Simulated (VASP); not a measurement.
Write the native input for VASP 6.6.1 that does the following.

* Task: core levels
* Functional: PBE
* Potentials or basis: VASP PAW PBE potentials, release 64 (Hf_pv, N, C, H)
* Cutoff: 520 eV
* k mesh: 1 × 1 × 1
* Occupations: gaussian, width 0.01 eV
* Spin: no spin polarisation
* Further INCAR settings: ALGO = Normal; EDIFF = 1e-06

The structure of HfN4C8H24 lies in POSCAR:

```
HfH24C8N4
1.0
   14.0887410000      0.0000000000      0.0000000000
    0.0000000000     14.2887410000      0.0000000000
    0.0000000000      0.0000000000     14.4887410000
Hf N C H
1 4 8 24
Direct
    0.5002395200      0.5063734800      0.5010202100
    0.5846944700      0.5983636000      0.5717576200
    0.5840525400      0.4175088300      0.4247576100
    0.4157966300      0.5801235700      0.4115624000
    0.4148771700      0.4326864400      0.5904827100
    0.6582752100      0.5585367900      0.6301927100
    0.5854474200      0.6998288700      0.5733521600
    0.5611662500      0.3209822000      0.4025583000
    0.6767355600      0.4437856000      0.3890873600
    0.4252844200      0.5896772500      0.3122451400
    0.3321947600      0.6286022300      0.4460288200
    0.3351486100      0.3791192300      0.5549485600
    0.4217924100      0.4259227200      0.6901754300
    0.6579506300      0.4813923400      0.6264427700
    0.7301015000      0.5819546000      0.6093180900
    0.6488996400      0.5778951800      0.7036757000
    0.6541847100      0.7284982300      0.5492074800
    0.5295246000      0.7279271500      0.5284032600
    0.5736489200      0.7275773600      0.6438138400
    0.4912730000      0.3014025200      0.4302745800
    0.5594950600      0.3090371300      0.3270255200
    0.6138239000      0.2715017700      0.4316626300
    0.7338300100      0.3982670300      0.4165689800
    0.6797050900      0.4384424400      0.3128517500
    0.6941895700      0.5163852100      0.4077936800
    0.4880452400      0.5516707500      0.2874093800
    0.3625429000      0.5616039600      0.2753182600
    0.4326799000      0.6638865900      0.2913247600
    0.3356674700      0.7048519900      0.4326083300
    0.2661699900      0.6025205800      0.4133716700
    0.3246219100      0.6189878800      0.5210875800
    0.2669241300      0.4022122400      0.5854632200
    0.3288004900      0.3871845300      0.4795565700
    0.3423124200      0.3033370500      0.5696702700
    0.3567655200      0.4520412600      0.7246817400
    0.4321043300      0.3527104000      0.7133145700
    0.4818153700      0.4673997200      0.7161469700
```

These files were run (other wordings do the same):

INCAR

```
ALGO = Normal ; EDIFF = 1E-6
ENCUT = 520 ; GGA = PE
ICORELEVEL = 1 ; ISIF = 2
ISMEAR = 0 ; LASPH = T
LCHARG = F ; LREAL = F
LWAVE = F ; NELM = 60
PREC = Accurate ; SIGMA = 0.01
```

KPOINTS

```
k-points
0
Gamma
  1 1 1
```

Potentials or basis: VASP PAW PBE potentials, release 64 (Hf_pv, N, C, H).

Run with:

```console
$ cat potpaw_PBE.64/Hf_pv/POTCAR potpaw_PBE.64/N/POTCAR potpaw_PBE.64/C/POTCAR potpaw_PBE.64/H/POTCAR > POTCAR
$ mpirun -np 8 vasp_gam > vasp.out
```

It gave:

```yaml
Largest_force: 0.118 eV/Å
Gap_between_the_frontier_levels: 3.65 eV
```

Caveat: spin-orbit coupling is left out, which moves the levels of the heavy elements.

It took 3.3 min on 8 MPI ranks on Intel(R) Xeon(R) Platinum 8375C CPU @ 2.90GHz (Ice Lake) (shared host), peak memory 0.45 GiB a rank.
